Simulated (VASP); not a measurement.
# NiTe2: structure and properties in VASP, part 9 of 11

What structure and properties does PBEsol + U give NiTe2, and how near are they to the measured ones? The start is a cell from a database of measured crystal structures.

VASP 6.6.1, plane waves and PAW; the level of theory is named at each step.

Still holding for the runs below: This run allows spin, but its moments start at zero, where symmetry between the spins tends to hold them, although Ni can carry a moment. A U on the itinerant d states of such a compound is hard to justify; it moves the bands at the Fermi level.

So far. Step 9 (Density, ELF and potential (PBEsol + U)): In this run the pressure is -0.02 GPa, small enough to go on. Step 10 (Bands along the symmetry lines (PBEsol + U)): There is no gap at this level. The relaxed cell has a = 3.792, c = 5.097 Å (conventional setting).

The database entry behind the starting cell is an old determination (1938), so it need not match the best structure at ambient conditions.

### Step 11. Total and projected DOS (PBEsol + U)

Level of this step: PBEsol, DFT+U (Ni d 5 eV), zero-moment start; plane waves and PAW (Ni, Te) (VASP).

A density of states needs more k-points than a total energy; ISMEAR = -5 takes tetrahedra, and LORBIT projects the states on the PAW spheres. The mesh is finer than in the run before.

Input file INCAR:

```
SYSTEM = NiTe2
PREC = Accurate
ENCUT = 400
EDIFF = 1E-06
NELM = 100
ISMEAR = -5
SIGMA = 0.05
LREAL = .FALSE.
ALGO = Normal
GGA = PS
NBANDS = 25
ISPIN = 2
MAGMOM = 0 -0 -0
LDAU = .TRUE.
LDAUTYPE = 2
LDAUL = 2 -1
LDAUU = 5 0
LDAUJ = 0 0
LDAUPRINT = 1
LASPH = .TRUE.
LMAXMIX = 4
LORBIT = 11
LWAVE = .FALSE.
LCHARG = .FALSE.
KPAR = 8
NEDOS = 2001
```

Input file POSCAR:

```
NiTe2
1.0
    3.7917165572      0.0000000000      0.0000000000
   -1.8958582786      3.2837228624      0.0000000000
    0.0000000000      0.0000000000      5.0968265630
Ni Te
1 2
Direct
    0.0000000000      0.0000000000      0.0000000000
    0.3333333333      0.6666666667      0.2534662775
    0.6666666667      0.3333333333      0.7465337225
```

Input file KPOINTS:

```
Automatic mesh
0
Gamma
12 12 8
0 0 0
```

The projector-augmented-wave data sets are Ni and Te (PBE family, release 64).

The run is started by

```sh
> mpirun -np 8 vasp_std
```

What it wrote:

```text
[... set-up lines as in an earlier step ...]
 entering main loop
       N       E                     dE             d eps       ncg     rms          rms(c)
DAV:   1     0.107952024231E+03    0.10795E+03   -0.73823E+03 13188   0.671E+02
DAV:   2    -0.306346199394E+01   -0.11102E+03   -0.10393E+03 14561   0.172E+02
DAV:   3    -0.111740998755E+02   -0.81106E+01   -0.80140E+01 16308   0.530E+01
DAV:   4    -0.113307415277E+02   -0.15664E+00   -0.15655E+00 15715   0.726E+00
DAV:   5    -0.113348987782E+02   -0.41573E-02   -0.41568E-02 16723   0.125E+00    0.126E+01
DAV:   6    -0.114028995017E+02   -0.68001E-01   -0.25203E+00 15624   0.249E+01    0.840E+00
DAV:   7    -0.112372058974E+02    0.16569E+00   -0.24519E+00 16147   0.282E+01    0.658E+00
DAV:   8    -0.110519041580E+02    0.18530E+00   -0.82916E-01 15527   0.137E+01    0.122E+00
DAV:   9    -0.110558372915E+02   -0.39331E-02   -0.51546E-02 16570   0.198E+00    0.358E-01
DAV:  10    -0.110559451330E+02   -0.10784E-03   -0.25636E-03 18210   0.683E-01    0.152E-01
DAV:  11    -0.110560729777E+02   -0.12784E-03   -0.61471E-04 20265   0.175E-01    0.538E-02
DAV:  12    -0.110560219376E+02    0.51040E-04   -0.73165E-05 16437   0.942E-02    0.332E-02
DAV:  13    -0.110560141801E+02    0.77576E-05   -0.14592E-05 20261   0.351E-02    0.987E-03
DAV:  14    -0.110560113924E+02    0.27876E-05   -0.18554E-06 10169   0.121E-02    0.414E-03
DAV:  15    -0.110560108478E+02    0.54467E-06   -0.81896E-07  8419   0.635E-03
   1 F= -.11056011E+02 E0= -.11056011E+02  d E =0.000000E+00  mag=    -0.0000
 -----------------------------------------------------------------------------
|                                                                             |
|           W    W    AA    RRRRR   N    N  II  N    N   GGGG   !!!           |
|           W    W   A  A   R    R  NN   N  II  NN   N  G    G  !!!           |
|           W    W  A    A  R    R  N N  N  II  N N  N  G       !!!           |
|           W WW W  AAAAAA  RRRRR   N  N N  II  N  N N  G  GGG   !            |
|           WW  WW  A    A  R   R   N   NN  II  N   NN  G    G                |
|           W    W  A    A  R    R  N    N  II  N    N   GGGG   !!!           |
|                                                                             |
|     Tetrahedron method does not include variations of the Fermi             |
|     occupations, so forces and stress will be inaccurate. We suggest        |
|     using a different smearing scheme ISMEAR = 1 or 2 for metals in         |
|     relaxations.                                                            |
|                                                                             |
 -----------------------------------------------------------------------------
```

It took 75 s on 8 MPI ranks of Intel Xeon Platinum 8175M at 2.50GHz (Skylake/Cascade Lake), shared host; peak memory 3 GiB.

Parts of OUTCAR (step 11):

```text
   k-points           NKPTS =    131   k-points in BZ     NKDIM =    131   number of bands    NBANDS=     25

   NELECT =      22.0000    total number of electrons

atom =   1  type =  1  l = 2

 onsite density matrix

spin component  1

  0.8813  0.0000 -0.0000  0.0708  0.0000
  0.0000  0.8318 -0.0000 -0.0000  0.0708
 -0.0000 -0.0000  0.9267 -0.0000 -0.0000
  0.0708 -0.0000 -0.0000  0.8318 -0.0000
  0.0000  0.0708 -0.0000 -0.0000  0.8813

spin component  2

 occupancies and eigenvectors

  o =  0.7816  v = -0.0000  0.8156 -0.0000  0.0000 -0.5786  0.0000  0.0000  0.0000  0.0000  0.0000      0.0000  0.0000  0.0000  0.0000  0.0000  0.0000  0.0000  0.0000  0.0000  0.0000
  o =  0.7816  v =  0.5786  0.0000 -0.0000 -0.8156 -0.0000  0.0000  0.0000  0.0000  0.0000  0.0000      0.0000  0.0000  0.0000  0.0000  0.0000  0.0000  0.0000  0.0000  0.0000  0.0000
  o =  0.7816  v =  0.0000  0.0000  0.0000  0.0000  0.0000  0.0000  0.8156 -0.0000 -0.0000 -0.5786      0.0000  0.0000  0.0000  0.0000  0.0000  0.0000  0.0000  0.0000  0.0000  0.0000
  o =  0.7816  v =  0.0000  0.0000  0.0000  0.0000  0.0000  0.5786 -0.0000  0.0000 -0.8156  0.0000      0.0000  0.0000  0.0000  0.0000  0.0000  0.0000  0.0000  0.0000  0.0000  0.0000
  o =  0.9267  v =  0.0000  0.0000  0.0000  0.0000  0.0000  0.0000  0.0000  1.0000  0.0000  0.0000      0.0000  0.0000  0.0000  0.0000  0.0000  0.0000  0.0000  0.0000  0.0000  0.0000
  o =  0.9267  v = -0.0000 -0.0000 -1.0000 -0.0000 -0.0000  0.0000  0.0000  0.0000  0.0000  0.0000      0.0000  0.0000  0.0000  0.0000  0.0000  0.0000  0.0000  0.0000  0.0000  0.0000
  o =  0.9315  v =  0.0000  0.5786 -0.0000  0.0000  0.8156  0.0000  0.0000  0.0000  0.0000  0.0000      0.0000  0.0000  0.0000  0.0000  0.0000  0.0000  0.0000  0.0000  0.0000  0.0000
  o =  0.9315  v =  0.8156 -0.0000  0.0000  0.5786 -0.0000  0.0000  0.0000  0.0000  0.0000  0.0000      0.0000  0.0000  0.0000  0.0000  0.0000  0.0000  0.0000  0.0000  0.0000  0.0000
  o =  0.9315  v =  0.0000  0.0000  0.0000  0.0000  0.0000  0.0000 -0.5786  0.0000  0.0000 -0.8156      0.0000  0.0000  0.0000  0.0000  0.0000  0.0000  0.0000  0.0000  0.0000  0.0000
  o =  0.9315  v =  0.0000  0.0000  0.0000  0.0000  0.0000  0.8156  0.0000 -0.0000  0.5786  0.0000      0.0000  0.0000  0.0000  0.0000  0.0000  0.0000  0.0000  0.0000  0.0000  0.0000

 E-fermi :   8.8783

 spin component 1
 k-point     1 :       0.0000    0.0000    0.0000
  band No.  band energies     occupation
    ...
      4       4.6674      1.00000
      5       4.6674      1.00000
      6       5.8126      1.00000
      7       5.8126      1.00000
      8       6.2996      1.00000
      9       9.3399      0.31149
     10       9.3399     -0.23479
     11       9.6940      0.00000
     12       9.6940      0.00000
     13      11.6317      0.00000
    ...

 k-point     2 :       0.0833    0.0000    0.0000
  band No.  band energies     occupation
    ...
      6       5.7863      1.00000
      7       5.7990      1.00000
      8       6.2775      1.00000
      9       8.3822      1.01025
     10       8.7380      0.89179
     11       9.6827     -0.00407
     12      10.2141      0.00000
     13      11.5000      0.00000
     14      12.9334      0.00000
     15      14.8305      0.00000
    ...

  Total        0.0604386      0.0604386     -0.1323745      0.0000000     -0.0000000      0.0000000
  in kB        1.5258887      1.5258887     -3.3420486      0.0000000     -0.0000000      0.0000000
  external PRESSURE =      -0.0967571 kB  Pullay stress =       0.0000000 kB

 POSITION                                       TOTAL-FORCE (eV/Angst)
 -----------------------------------------------------------------------------------
      0.00000      0.00000      0.00000        -0.000000      0.000000      0.000000
     -0.00000      2.18915      1.29187         0.000000     -0.000000     -0.111009
      1.89586      1.09457      3.80495        -0.000000      0.000000      0.111009
 -----------------------------------------------------------------------------------
    total drift:                               -0.000000      0.000000      0.000000

  FREE ENERGIE OF THE ION-ELECTRON SYSTEM (eV)
  ---------------------------------------------------
  free  energy   TOTEN  =       -11.0560108478 eV

  energy  without entropy=      -11.0560108478  energy(sigma->0) =      -11.05601085

 magnetization (x)
# of ion       s       p       d       tot
------------------------------------------
    1       -0.000  -0.000  -0.000  -0.000
    2        0.000   0.000   0.000   0.000
    3        0.000   0.000   0.000   0.000
--------------------------------------------------
tot         -0.000   0.000  -0.000  -0.000

[... 6 parts as in an earlier step ...]

[... 11 further parts left out ...]
```

On this mesh force components of up to 0.11 eV/Å appear, so the relaxed positions are not converged with the sampling. With tetrahedra the forces and stress of a metal are not exact derivatives of the energy.

Numbers from this step:

```
irreducible k-points   : 131
free energy (TOTEN)    : -11.06 eV
Fermi energy           : 8.878 eV
pressure               : -0.009676 GPa
DOS at the Fermi level : 1.371 states/eV/cell
```

The density of states has structure finer than the step of the table below, so its rows give means over 1 eV, whole bins alone (the curve runs from -12.0 to 5.49 eV). Peaks (eV: height): total -11.2: 2.83, -3.9: 6.46, -3.2: 8.54, -3.0: 12.1; Ni d -3.9: 3.47, -3.2: 6.62, -3.0: 10.2; Te p -5.9: 0.868, -3.9: 1.27, -3.3: 0.839, 1.7: 0.930; Ni p -3.9: 0.102, -3.3: 0.0876, -2.4: 0.134, -1.6: 0.123; Te s -11.2: 1.89.

States under -12.0 eV and over 5.5 eV are left out; both spin channels agree and are summed. Table of density of states by energy, zero at the Fermi level; means over each step; values in states/eV/cell:

| energy (eV) | total | Ni d | Te p | Ni p | Te s | Ni s | Te d |
| --- | --- | --- | --- | --- | --- | --- | --- |
| -11 | 1.64 | 0.0542 | 0.0152 | 0.0292 | 1.11 | 0.0133 | 0.00137 |
| -10 | 0.0612 | 0.00135 | 2.9e-4 | 0.00154 | 0.0434 | 1.4e-4 | 4.9e-5 |
| -9 | 0 | 0 | 0 | 0 | 0 | 0 | 0 |
| -8 | 0 | 0 | 0 | 0 | 0 | 0 | 0 |
| -7 | 0.116 | 0.00984 | 0.0358 | 0.00124 | 0.00124 | 0.0117 | 3.2e-4 |
| -6 | 1.91 | 0.223 | 0.593 | 0.0427 | 0.0443 | 0.115 | 0.00763 |
| -5 | 1.56 | 0.356 | 0.439 | 0.0352 | 0.0499 | 0.0601 | 0.0102 |
| -4 | 3.85 | 1.97 | 0.763 | 0.0634 | 0.0413 | 0.0609 | 0.0312 |
| -3 | 5.98 | 4.41 | 0.562 | 0.0738 | 0.0357 | 0.0663 | 0.0359 |
| -2 | 2.41 | 1.05 | 0.568 | 0.113 | 0.0432 | 0.0204 | 0.0217 |
| -1 | 1.46 | 0.359 | 0.495 | 0.0838 | 0.0427 | 0.0105 | 0.0182 |
| 0 | 1.52 | 0.428 | 0.500 | 0.0483 | 0.0478 | 0.0126 | 0.0270 |
| 1 | 1.73 | 0.424 | 0.673 | 0.0338 | 0.0397 | 0.0138 | 0.0297 |
| 2 | 1.41 | 0.285 | 0.675 | 0.0161 | 0.0153 | 0.00631 | 0.0165 |
| 3 | 0.0785 | 0.00918 | 0.00834 | 4.1e-4 | 4.5e-4 | 0.00836 | 0.0101 |
| 4 | 0.933 | 0.0619 | 0.0712 | 0.0241 | 0.0165 | 0.126 | 0.136 |

Force by atom:

| atom | x (eV/Å) | y (eV/Å) | z (eV/Å) | size |
| --- | --- | --- | --- | --- |
| Ni1 | 0.000 | 0.000 | 0.000 | 0.000 |
| Te2 | 0.000 | 0.000 | -0.111 | 0.111 |
| Te3 | 0.000 | 0.000 | 0.111 | 0.111 |

The finer mesh and the other smearing move the Fermi level by +0.05 eV from the 8×8×5 run, a small shift, which tests the Fermi level alone. Of the states within 0.3 eV of the Fermi level, the largest shares in the PAW spheres are Te p 32 % and Ni d 29 %. The rest lies in smaller channels or between the spheres.

(Continued in part 10 of 11.)

[Lines on the potential files, build, host, timing and source positions are cut from VASP's logs without a mark.]

[Logs are printed without paths, hosts, clocks, repeated set-up lines and the standing remarks that a program may print on its own settings, such as how far it seeks lower states.]

[Hosts, paths, dates, database ids (printed as entryN), source tags and the programs' standing remarks are cut or masked in the printed files.]

[A measured line is paired with the nearest computed mode of its activity, which favours agreement.]

[In band tables of VASP the shares of atoms and orbitals are scaled to a sum of 1 inside the atoms' spheres.]
